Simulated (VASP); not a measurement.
# Co4Ru (I4/m) in VASP: notebook, part 2 of 2

VASP 6.6.1. Earlier steps stand in the parts before.

## 3. Single point, PBE, collinear spin, ferromagnetic start

This run uses another cell than the first one, of 11.37 Å³/atom.

Input file INCAR:

```
SYSTEM = Co4Ru
PREC = Accurate
ENCUT = 600
EDIFF = 1E-6
ISMEAR = 0
SIGMA = 0.1
LREAL = .False.
LASPH = .True.
NELM = 200
ALGO = Normal
ISIF = 2
LWAVE = .False.
LCHARG = .False.
ISPIN = 2
MAGMOM = 3 3 3 3 0
LORBIT = 11
LMAXMIX = 4
GGA = PE
NBANDS = 37
GGA_COMPAT = .False.
```

Input file KPOINTS:

```
Automatic mesh
0
Gamma
  6 6 6
  0 0 0
```

Input file POSCAR:

```
Co4Ru
1.0
   -2.8263944316      2.8263944316      1.7789622739
    2.8263944316     -2.8263944316      1.7789622739
    2.8263944316      2.8263944316     -1.7789622739
Co Ru
4 1
Direct
    0.6961233872      0.9003456070      0.5964689943
    0.9003456070      0.3038766128      0.2042222198
    0.0996543930      0.6961233872      0.7957777802
    0.3038766128      0.0996543930      0.4035310057
    0.5000000000      0.5000000000      0.0000000000
```

Potentials or basis: VASP PAW PBE potentials, release 64 (Co, Ru_pv).

Command:

```
cat potpaw_PBE.64/Co/POTCAR potpaw_PBE.64/Ru_pv/POTCAR > POTCAR
mpirun -np 1 vasp_std > vasp.out
```

OUTCAR:

```text
SYSTEM = Co4Ru
   PREC = Accurate
   ENCUT = 600
   EDIFF = 1E-6
   ISMEAR = 0
   LREAL = .False.
   LASPH = .True.
   NELM = 200
   ISIF = 2
   ISPIN = 2
   LORBIT = 11
   GGA = PE

 ion  position               nearest neighbor table
   1  0.696  0.900  0.596-   4 2.49   3 2.50   3 2.50   2 2.50   2 2.50   5 2.52   4 2.53   4 2.53
                             5 2.54   5 2.54   2 2.56   3 2.56
   2  0.900  0.304  0.204-   3 2.49   4 2.50   4 2.50   1 2.50   1 2.50   5 2.52   3 2.53   3 2.53
                             5 2.54   5 2.54   1 2.56   4 2.56
   3  0.100  0.696  0.796-   2 2.49   1 2.50   1 2.50   4 2.50   4 2.50   5 2.52   2 2.53   2 2.53
                             5 2.54   5 2.54   4 2.56   1 2.56
   4  0.304  0.100  0.404-   1 2.49   2 2.50   2 2.50   3 2.50   3 2.50   5 2.52   1 2.53   1 2.53
                             5 2.54   5 2.54   3 2.56   2 2.56
   5  0.500  0.500  0.000-   2 2.52   3 2.52   1 2.52   4 2.52   4 2.54   1 2.54   4 2.54   1 2.54
                             2 2.54   3 2.54   2 2.54   3 2.54

  LATTYP: Found a body centered tetragonal cell.
 ALAT       =     5.6527888632
 C/A-ratio  =     0.6294104793

  Lattice vectors:

 A1 = (  -2.8263944316,   2.8263944316,   1.7789622739)
 A2 = (   2.8263944316,  -2.8263944316,   1.7789622739)
 A3 = (   2.8263944316,   2.8263944316,  -1.7789622739)

Analysis of symmetry for initial positions (statically):
=====================================================================
 Subroutine PRICEL returns:
 Original cell was already a primitive cell.

 Routine SETGRP: Setting up the symmetry group for a
 body centered tetragonal supercell.

 Subroutine GETGRP returns: Found  8 space group operations
 (whereof  8 operations were pure point group operations)
 out of a pool of 16 trial point group operations.

The static configuration has the point symmetry C_4h.

Analysis of symmetry for dynamics (positions and initial velocities):
=====================================================================
 Subroutine PRICEL returns:
 Original cell was already a primitive cell.

 Routine SETGRP: Setting up the symmetry group for a
 body centered tetragonal supercell.

 Subroutine GETGRP returns: Found  8 space group operations
 (whereof  8 operations were pure point group operations)
 out of a pool of 16 trial point group operations.

The dynamic configuration has the point symmetry C_4h.

Analysis of structural, dynamic, and magnetic symmetry:
=====================================================================
 Subroutine PRICEL returns:
 Original cell was already a primitive cell.

 Routine SETGRP: Setting up the symmetry group for a
 body centered tetragonal supercell.

 Subroutine GETGRP returns: Found  8 space group operations
 (whereof  8 operations were pure point group operations)
 out of a pool of 16 trial point group operations.

The overall configuration has the point symmetry C_4h.

 Subroutine INISYM returns: Found  8 space group operations
 (whereof  8 operations are pure point group operations),
 and found     1 'primitive' translations

----------------------------------------------------------------------------------------

                                     Primitive cell

  volume of cell :      56.8450

[... 97 lines left out ...]
   NSW    =      0    number of steps for IOM
   IBRION =     -1    ionic relax: 0-MD 1-quasi-New 2-CG
   NFREE  =      0    steps in history (QN), initial steepest desc. (CG)
   ISIF   =      2    stress and relaxation
   ISYM   =      2    0-nonsym 1-usesym 2-fastsym
   POTIM  = 0.5000    time-step for ionic-motion
   TEBEG  =    0.0;   TEEND  =   0.0 temperature during run
   PSTRESS=    0.0 pullay stress
   NELECT =      50.0000    total number of electrons
   NUPDOWN=      -1.0000    fix difference up-down
   EMIN   =  10.00;   EMAX   =-10.00  energy-range for DOS
   EFERMI =   0.00;   METHOD = LEGACY
   ISMEAR =     0;   SIGMA  =   0.10  broadening in eV -4-tet -1-fermi 0-gaus
   EFERMI_NEDOS =   21; number of points for ismear=-14 and -15
   IALGO  =     38    algorithm
   IMIX   =      4    mixing-type and parameters
     AMIX     =   0.40;   BMIX     =  1.00
     AMIX_MAG =   1.60;   BMIX_MAG =  1.00
  volume/ion in A,a.u.               =      11.37        76.72
  Fermi-wavevector in a.u.,A,eV,Ry     =   1.568559  2.964146 33.475448  2.460376
  Thomas-Fermi vector in A             =   2.670572
   LORBIT       =     11    0 simple, 1 ext, 2 COOP (PROOUT), +10 PAW based schemes
   GGA     = PE    functional components
   LHFCALC =     F    Hartree Fock is set to
   AEXX    =    0.0000 exact exchange contribution
   IVDW    =     0    specifies the selected vdW correction
   LEPSILON=     F    determine dielectric tensor
   LRPA    =     F    only Hartree local field effects (RPA)
 spin polarized calculation
 Gauss-broadening in eV      SIGMA  =   0.10
  energy-cutoff  :      600.00
  volume of cell :       56.84
 maximum number of plane-waves:      1912
   NGX = 17   NGY = 17   NGZ = 17

 number of electron      50.0000000 magnetization      12.0000000

 number of electron      49.9999996 magnetization       5.1700791

 Free energy of the ion-electron system (eV)
  ---------------------------------------------------
  ext. energy  EPLUGINS =         0.00000000
  ---------------------------------------------------
  free energy    TOTEN  =       -36.74488691 eV

  energy without entropy =      -36.70337086  energy(sigma->0) =      -36.72412888

 E-fermi :  10.8953     XC(G=0): -13.5905

 val. band max:       10.8832319962   @ k =   0.5000   0.5000  -0.0000
 cond. band min:      10.8965599209   @ k =  -0.3333   0.3333   0.3333
 fundamental gap:      0.0133279248
 Fermi energy:        10.8952866290

 spin component 1

 k-point     1 :       0.0000    0.0000    0.0000
  band No.  band energies     occupation
      1     -32.1276      1.00000
      2     -32.1276      1.00000
      3     -32.0829      1.00000
      4       2.1697      1.00000
      5       6.3117      1.00000
      6       6.3242      1.00000
[... 949 lines left out ...]
     36      21.2226      0.00000
     37      21.4003      0.00000

 [... further k-points ...]

 spin component 2

 k-point     1 :       0.0000    0.0000    0.0000
  band No.  band energies     occupation
      1     -31.9503      1.00000
      2     -31.9503      1.00000
      3     -31.9011      1.00000
      4       2.1998      1.00000
      5       6.7510      1.00000
      6       6.7909      1.00000
[... 949 lines left out ...]
     36      21.5433      0.00000
     37      21.6927      0.00000

 [... further k-points ...]

------------------------ aborting loop because EDIFF is reached ----------------------------------------

  FORCE on cell =-STRESS in cart. coord.  units (eV):
  Direction    XX          YY          ZZ          XY          YZ          ZX
  --------------------------------------------------------------------------------------
  -------------------------------------------------------------------------------------
  Total       -0.2617582     -0.2617582     -0.2822613      0.0000000      0.0000000      0.0000000
  in kB       -7.3776607     -7.3776607     -7.9555403      0.0000005      0.0000000      0.0000000
  external PRESSURE =      -7.5702872 kB  Pullay stress =       0.0000000 kB

 VOLUME and BASIS-vectors are now :
 -----------------------------------------------------------------------------
  energy-cutoff  :      600.00
  volume of cell :       56.84
      direct lattice vectors                 reciprocal lattice vectors
    -2.826394432  2.826394432  1.778962274     0.000000000  0.176903830  0.281062734
     2.826394432 -2.826394432  1.778962274     0.176903830  0.000000000  0.281062734
     2.826394432  2.826394432 -1.778962274     0.176903830  0.176903830  0.000000000

 POSITION                                       TOTAL-FORCE (eV/Angst)
 -----------------------------------------------------------------------------------
      2.26307      1.10864      1.77896        -0.011677      0.009744     -0.000000
     -1.10864      2.26307      1.77896        -0.009744     -0.011677      0.000000
      3.93504      0.56333      0.00000         0.009744      0.011677     -0.000000
      0.56333      1.71775      0.00000         0.011677     -0.009744      0.000000
      0.00000      0.00000      1.77896         0.000000      0.000000     -0.000000
 -----------------------------------------------------------------------------------
    total drift:                                0.000000      0.000000     -0.000000

  FREE ENERGIE OF THE ION-ELECTRON SYSTEM (eV)
  ---------------------------------------------------
  free  energy   TOTEN  =       -36.7448869080 eV

  energy  without entropy=      -36.7033708580  energy(sigma->0) =      -36.72412888

 total charge

# of ion       s       p       d       tot
------------------------------------------
    1        0.490   0.524   7.274   8.288
    2        0.490   0.524   7.274   8.288
    3        0.490   0.524   7.274   8.288
    4        0.490   0.524   7.274   8.288
    5        0.411   6.303   5.961  12.675
--------------------------------------------------
tot          2.371   8.399  35.057  45.828

 magnetization (x)

# of ion       s       p       d       tot
------------------------------------------
    1       -0.004  -0.024   1.290   1.262
    2       -0.004  -0.024   1.290   1.262
    3       -0.004  -0.024   1.290   1.262
    4       -0.004  -0.024   1.290   1.262
    5       -0.017  -0.022   0.219   0.181
--------------------------------------------------
tot         -0.032  -0.119   5.380   5.230
```

Wall time 5.3 min (1 thread of Oxide Virtual Turin-like, shared host); peak memory 0.29 GiB.

Results:

```
Free energy                                           : -36.7449 eV
Pressure                                              : -0.8 GPa
Largest force                                         : 0.015 eV/Å
Net moment                                            : 5.17 μB per cell
Site moments                                          : Co +1.26; Ru +0.18 μB
Valence electrons inside the program's atomic spheres : Co 8.29; Ru 12.68
```

Forces on the atoms (eV/Å):
```
Co  -0.012  0.010  0.000
Co  -0.010 -0.012  0.000
Co   0.010  0.012  0.000
Co   0.012 -0.010  0.000
Ru   0.000  0.000  0.000
```
